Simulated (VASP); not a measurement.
OSZICAR of a VASP run on CaF2 (fluorite):

### OSZICAR
```
       N       E                     dE             d eps       ncg     rms          rms(c)
DAV:   1     0.224186195232E+03    0.22419E+03   -0.14195E+04   640   0.154E+03
DAV:   2    -0.509550333338E+01   -0.22928E+03   -0.22630E+03   816   0.387E+02
DAV:   3    -0.137453144115E+02   -0.86498E+01   -0.86443E+01   704   0.855E+01
DAV:   4    -0.141014602392E+02   -0.35615E+00   -0.35603E+00  1096   0.130E+01
DAV:   5    -0.141041043404E+02   -0.26441E-02   -0.26441E-02   688   0.119E+00    0.920E+00
DAV:   6    -0.121742809606E+02    0.19298E+01   -0.10586E+01   656   0.226E+01    0.305E+00
DAV:   7    -0.121326752418E+02    0.41606E-01   -0.26631E-01   776   0.459E+00    0.163E+00
DAV:   8    -0.120803387867E+02    0.52336E-01   -0.56440E-02   776   0.241E+00    0.178E-01
DAV:   9    -0.120779196472E+02    0.24191E-02   -0.52465E-03   768   0.565E-01    0.843E-02
DAV:  10    -0.120774560061E+02    0.46364E-03   -0.98362E-04   800   0.242E-01    0.220E-02
DAV:  11    -0.120774385424E+02    0.17464E-04   -0.13961E-04   824   0.858E-02    0.238E-02
DAV:  12    -0.120774262943E+02    0.12248E-04   -0.51814E-05   776   0.621E-02    0.172E-03
DAV:  13    -0.120774262578E+02    0.36527E-07   -0.17797E-06   832   0.131E-02    0.777E-04
DAV:  14    -0.120774260797E+02    0.17803E-06   -0.15962E-07   608   0.323E-03    0.314E-04
DAV:  15    -0.120774260682E+02    0.11540E-07   -0.31047E-08   448   0.158E-03
   1 F= -.12077426E+02 E0= -.12077426E+02  d E =-.141581E-12
```

Which electronic solver shows in the log?

It is blocked Davidson (ALGO = Normal, or the opening steps of other solvers). The INCAR had ALGO = Normal.

Can the final energy be trusted as converged?

The calculation finished and met its thresholds. It stopped with EDIFF = 1E-7, NELM = 100 (vdW-DF2, plane waves, VASP's PBE PAW potentials (set 64)).

The compound is CaF2 in the fluorite structure. This cell is one point of a volume scan, at 0.94 of the reference volume.
